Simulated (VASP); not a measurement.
Input of a VASP 6.6.1 run:

File INCAR:

```
ALGO = Fast
DIPOL = 0.5 0.5 0.500
EDIFF = 1E-6
ENCUT = 520
GGA = PE
IDIPOL = 3
ISIF = 2
ISMEAR = 0
IVDW = 12
LASPH = T
LCHARG = F
LDIPOL = T
LREAL = F
LWAVE = F
NBANDS = 20
NELM = 100
PREC = Accurate
SIGMA = 0.1
```

The input KPOINTS:

```
k-points
0
Gamma
  6 6 1
```

File POSCAR:

```
SnSeS
1.0
    3.2553898400      0.0000000000      0.0000000000
   -1.6276949200      2.8192503007      0.0000000000
    0.0000000000      0.0000000000     32.0000000000
Sn S Se
1 1 1
Direct
    0.0000000000      0.0000000000      0.5000000000
    0.3333333333      0.6666666667      0.5477536082
    0.3333333333      0.6666666667      0.4522463918
```

Potentials or basis: VASP PAW PBE potentials, release 64 (Sn_d, S, Se).

The run is started by

```sh
$ cat potpaw_PBE.64/Sn_d/POTCAR potpaw_PBE.64/S/POTCAR potpaw_PBE.64/Se/POTCAR > POTCAR
$ mpirun -np 1 vasp_std > vasp.out
```

(1) Estimate the band gap on the k mesh.

(2) Estimate the dispersion energy per atom.

(3) Predict the largest force.

## Answers

(1) 0.20 eV, indirect (least direct gap 1.36 eV).

(2) -0.324 eV.

(3) 5.996 eV/Å.

Caveat: spin-orbit coupling is left out, which moves the levels of the heavy elements.

Timing: the PBE+D3(BJ) single point behind this (3 atoms in its input) needed 99 s (wall time) on one MPI rank of Intel Xeon Platinum 8488C (Sapphire Rapids). The host was shared, so the time is rough.
